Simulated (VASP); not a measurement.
# SbAs (zincblende type) (F-43m) in VASP: notebook, part 2 of 2

VASP 6.6.1. Earlier steps stand in the parts before.

### Step 3. Single point, PBEsol

This run uses another cell than the first one, of 33.22 Å³/atom.

POSCAR reads:

```
SbAs
1.0
    0.0000000000      3.2146490509      3.2146490509
    3.2146490509      0.0000000000      3.2146490509
    3.2146490509      3.2146490509      0.0000000000
Sb As
1 1
Direct
    0.0000000000      0.0000000000      0.0000000000
    0.2500000000      0.2500000000      0.2500000000
```

INCAR.step1 reads:

```
SYSTEM = SbAs
PREC     = Accurate       ! precision mode
ENCUT    = 520            ! plane-wave cutoff, eV
EDIFF    = 1E-6           ! SCF threshold, eV
ISMEAR   = -1             ! smearing method
SIGMA    = 0.1            ! smearing width, eV
LREAL    = .False.        ! projectors in reciprocal space
LASPH    = .True.         ! aspherical terms in the spheres
NELM     = 60             ! most SCF steps
ALGO     = Normal         ! electronic algorithm
ISIF     = 2              ! what is computed and relaxed
LWAVE    = .False.        ! write WAVECAR
LCHARG   = .True.         ! write CHGCAR
GGA      = PS             ! functional
NBANDS   = 12             ! bands
```

KPOINTS.step1 reads:

```
regular mesh
0
Gamma
  12 12 12
  0 0 0
```

INCAR.step2 reads:

```
SYSTEM = SbAs
PREC     = Accurate       ! precision mode
ENCUT    = 520            ! plane-wave cutoff, eV
EDIFF    = 1E-6           ! SCF threshold, eV
ISMEAR   = -5             ! smearing method
SIGMA    = 0.1            ! smearing width, eV
LREAL    = .False.        ! projectors in reciprocal space
LASPH    = .True.         ! aspherical terms in the spheres
NELM     = 60             ! most SCF steps
ALGO     = Normal         ! electronic algorithm
ISIF     = 2              ! what is computed and relaxed
LWAVE    = .False.        ! write WAVECAR
LCHARG   = .False.        ! write CHGCAR
GGA      = PS             ! functional
LORBIT   = 11             ! projections on sites
NEDOS    = 2001           ! points of the DOS
ICHARG   = 11             ! starting density
```

KPOINTS.step2 reads:

```
regular mesh
0
Gamma
  18 18 18
  0 0 0
```

Potentials or basis: VASP PAW PBE potentials, release 64 (Sb, As).

The run is started by

```console
cat potpaw_PBE.64/Sb/POTCAR potpaw_PBE.64/As/POTCAR > POTCAR
cp INCAR.step1 INCAR
cp KPOINTS.step1 KPOINTS
mpirun -np 1 vasp_std > vasp.out
cp INCAR.step2 INCAR
cp KPOINTS.step2 KPOINTS
mpirun -np 1 vasp_std > vasp.out
```

OUTCAR:

```text
SYSTEM = SbAs
   PREC = Accurate
   ENCUT = 520
   EDIFF = 1E-6
   ISMEAR = -5
   LREAL = .False.
   LASPH = .True.
   NELM = 60
   ISIF = 2
   GGA = PS
   LORBIT = 11
   ICHARG = 11

 ion  position               nearest neighbor table
   1  0.000  0.000  0.000-   2 2.78   2 2.78   2 2.78   2 2.78
   2  0.250  0.250  0.250-   1 2.78   1 2.78   1 2.78   1 2.78

  LATTYP: Found a face centered cubic cell.
 ALAT       =     6.4292981018

  Lattice vectors:

 A1 = (   0.0000000000,   3.2146490509,   3.2146490509)
 A2 = (   3.2146490509,   0.0000000000,   3.2146490509)
 A3 = (   3.2146490509,   3.2146490509,   0.0000000000)

Analysis of symmetry for initial positions (statically):
=====================================================================
 Subroutine PRICEL returns:
 Original cell was already a primitive cell.

 Routine SETGRP: Setting up the symmetry group for a
 face centered cubic supercell.

 Subroutine GETGRP returns: Found 24 space group operations
 (whereof 24 operations were pure point group operations)
 out of a pool of 48 trial point group operations.

[... 181 lines left out ...]
      9       8.2382      0.00000
[... 265 lines left out ...]
 k-point    24 :      -0.2222    0.0556    0.0000
  band No.  band energies     occupation
      1      -8.5058      2.00000
      2      -3.1774      2.00000
      3       1.0722      2.00000
      4       1.5134      2.00000
      5       2.0995      2.00000
      6       5.1905      0.00000
      7       5.2953      0.00000
      8       5.9755      0.00000
      9       9.9239      0.00000

 [... further k-points ...]

------------------------ aborting loop because EDIFF is reached ----------------------------------------

  FORCE on cell =-STRESS in cart. coord.  units (eV):
  Direction    XX          YY          ZZ          XY          YZ          ZX
  --------------------------------------------------------------------------------------
  -------------------------------------------------------------------------------------
  Total        0.1162512      0.1162512      0.1162512      0.0000000     -0.0000000      0.0000000
  in kB        2.8033505      2.8033505      2.8033505      0.0000000     -0.0000000      0.0000000
  external PRESSURE =       2.8033505 kB  Pullay stress =       0.0000000 kB

 VOLUME and BASIS-vectors are now :
 -----------------------------------------------------------------------------
  energy-cutoff  :      520.00
  volume of cell :       66.44
      direct lattice vectors                 reciprocal lattice vectors
     0.000000000  3.214649051  3.214649051    -0.155537974  0.155537974  0.155537974
     3.214649051  0.000000000  3.214649051     0.155537974 -0.155537974  0.155537974
     3.214649051  3.214649051  0.000000000     0.155537974  0.155537974 -0.155537974

 POSITION                                       TOTAL-FORCE (eV/Angst)
 -----------------------------------------------------------------------------------
      0.00000      0.00000      0.00000        -0.000000     -0.000000     -0.000000
      1.60732      1.60732      1.60732         0.000000      0.000000      0.000000
 -----------------------------------------------------------------------------------
    total drift:                                0.000000      0.000000      0.000000

  FREE ENERGIE OF THE ION-ELECTRON SYSTEM (eV)
  ---------------------------------------------------
  free  energy   TOTEN  =        -8.9320411351 eV

  energy  without entropy=       -8.9320411351  energy(sigma->0) =       -8.93204114

 total charge

# of ion       s       p       d       tot
------------------------------------------
    1        1.250   1.083   0.036   2.369
    2        1.331   1.337   0.029   2.697
--------------------------------------------------
tot          2.581   2.420   0.065   5.066
```

OUTCAR.step1:

```text
SYSTEM = SbAs
   PREC = Accurate
   ENCUT = 520
   EDIFF = 1E-6
   ISMEAR = -1
   LREAL = .False.
[... 582 lines left out ...]
      0.00000      0.00000      0.00000         0.000000      0.000000      0.000000
      1.60732      1.60732      1.60732        -0.000000     -0.000000     -0.000000
 -----------------------------------------------------------------------------------
    total drift:                                0.000000      0.000000      0.000000

  FREE ENERGIE OF THE ION-ELECTRON SYSTEM (eV)
  ---------------------------------------------------
  free  energy   TOTEN  =        -8.9527895823 eV

  energy  without entropy=       -8.9224465638  energy(sigma->0) =       -8.93761807
```

Run time: 2.7 min. Hardware: 1 thread of Intel Xeon 8259CL, shared host; peak memory 0.31 GiB.

Results:

| Item | Value |
| --- | --- |
| Valence electrons inside the program's atomic spheres | Sb 2.37; As 2.70 |

Caveat: the PAW data sets were made with another functional, which shifts forces and pressure a little; spin-orbit coupling is left out, which moves the levels of the heavy elements; tetrahedron occupations give inexact forces and stress in metals.

### Step 4. Single point, PBEsol (33.22 Å³/atom)

This run uses another cell than the first one, of 33.22 Å³/atom.

POSCAR is that of step 3.

INCAR.step1 reads:

```
PREC = Accurate
ENCUT = 520
EDIFF = 1E-6
ISMEAR = -1
SIGMA = 0.1
LREAL = F
LASPH = T
NELM = 100
ALGO = Normal
ISIF = 2
LWAVE = F
LCHARG = T
GGA = PS
NBANDS = 12
```

KPOINTS.step1 reads:

```
Automatic mesh
0
Gamma
  12 12 12
```

INCAR.step2 reads:

```
PREC = Accurate
ENCUT = 520
EDIFF = 1E-6
ISMEAR = -5
SIGMA = 0.1
LREAL = F
LASPH = T
NELM = 100
ALGO = Normal
ISIF = 2
LWAVE = F
LCHARG = F
GGA = PS
LORBIT = 11
NBANDS = 12
NEDOS = 1001
ICHARG = 11
```

KPOINTS.step2 reads:

```
Automatic mesh
0
Gamma
  18 18 18
```

The run is started by

```console
cat potpaw_PBE.64/Sb/POTCAR potpaw_PBE.64/As/POTCAR > POTCAR
cp INCAR.step1 INCAR
cp KPOINTS.step1 KPOINTS
mpirun -np 1 vasp_std > vasp.out
cp INCAR.step2 INCAR
cp KPOINTS.step2 KPOINTS
mpirun -np 1 vasp_std > vasp.out
```

Run time: 3.5 min. Hardware: 1 thread of Intel Xeon 8259CL, shared host; peak memory 0.32 GiB.

Results (log left out):

- Valence electrons inside the program's atomic spheres: Sb 2.37; As 2.70

Levels at points of the mesh, in eV from the Fermi level:
```csv
k point,band 2,band 3,band 4,band 5,band 6,band 7,band 8,band 9
"(0.00, 0.00, 0.00)",-5.43,-1.99,-1.99,-1.99,0.65,0.65,0.65,4.32
"(0.50, 0.00, 0.00)",-8.69,-2.87,-2.87,-2.48,1.78,1.78,4.42,6.18
"(0.50, 0.50, 0.00)",-9.58,-3.87,-3.87,-0.73,-0.49,4.85,4.85,6.41
```

Caveat: the PAW data sets were made with another functional, which shifts forces and pressure a little; spin-orbit coupling is left out, which moves the levels of the heavy elements; tetrahedron occupations give inexact forces and stress in metals.
